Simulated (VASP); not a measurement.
A convergence study with VASP on CdS (space group no. 186 when undisturbed): one setting is varied, all else stays as given below, so the limit is that of these other settings. One atom is moved off its site, so that forces are finite.

```xyz
4
Lattice="2.0762 -3.5961 0.0000 2.0762 3.5961 0.0000 0.0000 0.0000 6.7402" Properties=species:S:1:pos:R:3 pbc="T T T"
Cd     2.0762    -1.1987     3.4201
Cd     2.0762     1.1987     0.0000
S      2.0762    -1.1987     5.9111
S      2.0762     1.1987     2.5410
```

Computed with PBEsol GGA, VASP's PBE PAW potentials (set 64) (plane waves; VASP 6.6.1). The tightest run used: 720 eV cut-off, 7×7×4 Γ-centred mesh, Fermi-Dirac smearing of 0.020 eV, potentials Cd S.

The settings run are ENCUT = 105; ENCUT = 120; ENCUT = 135; ENCUT = 150; ENCUT = 165; ENCUT = 180; ENCUT = 210; ENCUT = 240; ENCUT = 270; ENCUT = 330; ENCUT = 360; ENCUT = 405; ENCUT = 450; ENCUT = 525; ENCUT = 600; ENCUT = 720. From which on does the energy per atom stay within 0.005 eV/atom of the tightest run?

From ENCUT = 330 on: it is off by 0.0013 there and by no more than 0.005 in any finer run, while ENCUT = 270 is off by 0.0069.
| setting | E (eV/atom) | pressure (GPa) | plane waves | difference judged (eV/atom) |
|---|---|---|---|---|
| ENCUT = 105 | 25.7393 | -793.37 | 260 | 29.1450 |
| ENCUT = 120 | 12.7615 | -592.11 | 313 | 16.1673 |
| ENCUT = 135 | 4.7223 | -408.17 | 373 | 8.1281 |
| ENCUT = 150 | 0.7858 | -268.78 | 428 | 4.1915 |
| ENCUT = 165 | -1.4516 | -169.10 | 513 | 1.9541 |
| ENCUT = 180 | -2.4925 | -105.32 | 568 | 0.9132 |
| ENCUT = 210 | -3.2358 | -36.08 | 710 | 0.1699 |
| ENCUT = 240 | -3.3738 | -10.51 | 864 | 0.0320 |
| ENCUT = 270 | -3.3988 | -2.48 | 1038 | 0.0069 |
| ENCUT = 330 | -3.4044 | -0.90 | 1388 | 0.0013 |
| ENCUT = 360 | -3.4042 | -1.12 | 1579 | 0.0015 |
| ENCUT = 405 | -3.4049 | -1.06 | 1872 | 0.0009 |
| ENCUT = 450 | -3.4052 | -0.82 | 2200 | 0.0006 |
| ENCUT = 525 | -3.4055 | -0.66 | 2786 | 0.0003 |
| ENCUT = 600 | -3.4055 | -0.70 | 3393 | 0.0002 |
| ENCUT = 720 | -3.4057 | -0.65 | 4438 | 0.0000 |

Left out are rungs that failed or repeat a setting and relaxations that didn't move; long series are thinned to 24 rows.

The structure is a typed CdS crystal (space group no. 186). The cell was not relaxed at this level, it is distorted from the ideal structure.
